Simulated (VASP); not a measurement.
All values below come from PBEsol GGA, VASP's PBE PAW potentials (set 64) (plane waves; VASP).

A VASP calculation is set up with these files.

POSCAR:
```
Sm
1
    3.6440000000     0.0000000000     0.0000000000
   -1.8220000000     3.1557970000     0.0000000000
    0.0000000000     0.0000000000     5.8760000000
Sm
2
Direct
  0.3333330000   0.6666670000   0.2500000000
  0.6666670000   0.3333330000   0.7500000000
```

### INCAR
```
# general
SYSTEM   =  Sm
PREC     =  Accurate
ENCUT    =  300
LREAL    =  F
LASPH    =  T

# electronic loop
EDIFF    =  1E-6
NELM     =  100
ALGO     =  Normal
LMAXMIX  =  6

# smearing
ISMEAR   =  0
SIGMA    =  0.05

# functional
GGA      =  PS

# spin
ISPIN    =  2
MAGMOM   =  2*5.0

# ions
ISIF     =  2

# output
LWAVE    =  F
LCHARG   =  F
LORBIT   =  11
```

### KPOINTS
```
Automatic mesh
0
Gamma
4 4 2
0 0 0
```

POTCAR, in this order: Sm (PBE.64 set). Program: vasp_std.

What VASP printed:

File OSZICAR:
```
       N       E                     dE             d eps       ncg     rms          rms(c)
DAV:   1     0.236919715313E+03    0.23692E+03   -0.88852E+03   888   0.190E+03
DAV:   2     0.257029638959E+02   -0.21122E+03   -0.20295E+03   976   0.260E+02
DAV:   3    -0.935954224049E+01   -0.35063E+02   -0.34434E+02  1107   0.115E+02
DAV:   4    -0.148448943364E+02   -0.54854E+01   -0.53918E+01  1580   0.399E+01
DAV:   5    -0.153085826725E+02   -0.46369E+00   -0.45210E+00  1387   0.127E+01    0.422E+01
DAV:   6    -0.276928508849E+02   -0.12384E+02   -0.45573E+01  1227   0.675E+01    0.168E+02
DAV:   7    -0.263060283581E+02    0.13868E+01   -0.42366E+00  1417   0.103E+01    0.508E+01
DAV:   8    -0.212094369980E+02    0.50966E+01   -0.47829E+01  1214   0.478E+01    0.544E+01
DAV:   9    -0.192759342518E+02    0.19335E+01   -0.68382E+00  1515   0.196E+01    0.181E+01
DAV:  10    -0.192713712451E+02    0.45630E-02   -0.11947E+00  1459   0.503E+00    0.149E+01
DAV:  11    -0.190442011270E+02    0.22717E+00   -0.54637E-01  1478   0.581E+00    0.784E+00
DAV:  12    -0.190667531127E+02   -0.22552E-01   -0.18875E-01  1516   0.152E+00    0.822E+00
DAV:  13    -0.190866139750E+02   -0.19861E-01   -0.13371E-01  1420   0.115E+00    0.877E+00
DAV:  14    -0.190870549567E+02   -0.44098E-03   -0.97761E-02  1448   0.246E+00    0.786E+00
DAV:  15    -0.190972489863E+02   -0.10194E-01   -0.61561E-02  1509   0.171E+00    0.744E+00
DAV:  16    -0.191023208630E+02   -0.50719E-02   -0.17194E-02  1516   0.873E-01    0.739E+00
DAV:  17    -0.191017715188E+02    0.54934E-03   -0.48069E-03  1470   0.266E-01    0.745E+00
DAV:  18    -0.191007020634E+02    0.10695E-02   -0.34109E-03  1317   0.486E-01    0.726E+00
DAV:  19    -0.191006314408E+02    0.70623E-04   -0.22843E-03  1391   0.487E-01    0.682E+00
DAV:  20    -0.191028558425E+02   -0.22244E-02   -0.11035E-02  1392   0.606E-01    0.621E+00
DAV:  21    -0.191033256531E+02   -0.46981E-03   -0.11721E-03  1403   0.307E-01    0.617E+00
DAV:  22    -0.191024126270E+02    0.91303E-03   -0.80832E-04  1453   0.414E-01    0.602E+00
DAV:  23    -0.191025908546E+02   -0.17823E-03   -0.69071E-04  1490   0.309E-01    0.566E+00
DAV:  24    -0.191023703919E+02    0.22046E-03   -0.11608E-03  1463   0.457E-01    0.491E+00
DAV:  25    -0.191022789572E+02    0.91435E-04   -0.49629E-04  1564   0.128E-01    0.420E+00
DAV:  26    -0.191022221971E+02    0.56760E-04   -0.23664E-04  1355   0.232E-01    0.334E+00
DAV:  27    -0.191021679492E+02    0.54248E-04   -0.18834E-04  1501   0.109E-01    0.245E+00
DAV:  28    -0.191022069634E+02   -0.39014E-04   -0.30562E-04  1428   0.109E-01    0.108E+00
DAV:  29    -0.191022844292E+02   -0.77466E-04   -0.15143E-04  1263   0.150E-01    0.635E-01
DAV:  30    -0.191022957331E+02   -0.11304E-04   -0.10980E-04  1440   0.834E-02    0.279E-01
DAV:  31    -0.191023113247E+02   -0.15592E-04   -0.21090E-05  1138   0.335E-02    0.915E-02
DAV:  32    -0.191023162014E+02   -0.48767E-05   -0.11358E-05  1188   0.367E-02    0.344E-02
DAV:  33    -0.191023174788E+02   -0.12774E-05   -0.47077E-06  1016   0.317E-02    0.348E-02
DAV:  34    -0.191023177116E+02   -0.23274E-06   -0.11963E-06   719   0.213E-02
   1 F= -.19102318E+02 E0= -.19086880E+02  d E =-.308755E-01  mag=    12.9334
```

### OUTCAR
```
------------------------ aborting loop because EDIFF is reached ----------------------------------------
  FORCE on cell =-STRESS in cart. coord.  units (eV):
  Direction    XX          YY          ZZ          XY          YZ          ZX
  --------------------------------------------------------------------------------------
  Total       -0.4758525     -0.4758526     -0.2382651      0.0000000      0.0000000      0.0000000
  in kB      -11.2827179    -11.2827210     -5.6493937      0.0000000      0.0000000      0.0000000
  external PRESSURE =      -9.4049442 kB  Pullay stress =       0.0000000 kB
  volume of cell :       67.57
      direct lattice vectors                 reciprocal lattice vectors
     3.644000000  0.000000000  0.000000000     0.274423710  0.158438581  0.000000000
    -1.822000000  3.155797000  0.000000000     0.000000000  0.316877163  0.000000000
     0.000000000  0.000000000  5.876000000     0.000000000  0.000000000  0.170183799
 POSITION                                       TOTAL-FORCE (eV/Angst)
 -----------------------------------------------------------------------------------
     -0.00000      2.10387      1.46900         0.000000     -0.000000      0.000000
      1.82200      1.05193      4.40700        -0.000000      0.000000      0.000000
 -----------------------------------------------------------------------------------
    total drift:                               -0.001168      0.000675     -0.000010
  FREE ENERGIE OF THE ION-ELECTRON SYSTEM (eV)
  ---------------------------------------------------
  free  energy   TOTEN  =       -19.1023177116 eV

  energy  without entropy=      -19.0714422308  energy(sigma->0) =      -19.08687997

 total charge

# of ion       s       p       d       f       tot
--------------------------------------------------
    1        2.074   5.565   0.475   5.505  13.619
    2        2.074   5.565   0.475   5.505  13.619
--------------------------------------------------
tot          4.148  11.131   0.950  11.009  27.237

 magnetization (x)

# of ion       s       p       d       f       tot
--------------------------------------------------
    1        0.002  -0.040   0.233   5.498   5.692
    2        0.002  -0.040   0.233   5.498   5.692
--------------------------------------------------
tot          0.005  -0.081   0.466  10.995  11.384
```
(Selected blocks of OUTCAR.)

At this cut-off the stress carries a Pulay error, which pulls relaxed volumes low.

The structure comes from a measured Sm entry of the Crystallography Open Database, whose conditions weren't checked. It is the hcp form, not samarium's ordinary rhombohedral phase. The cell was not relaxed at this level. Only ferromagnetic order was run, though samarium orders antiferromagnetically when cold. The open 4f shell is treated without a Hubbard U or spin–orbit coupling, which a semilocal functional describes poorly, and the moments are spin only: the large opposing orbital moment of Sm is missing. The k-mesh is coarse (spacing up to 0.53 per Å, 2π included), so the numbers may not be converged in it. The run is one of a series of settings (KPOINTS 4×4×2 Γ-centred mesh against the base run), some of them coarse on purpose.
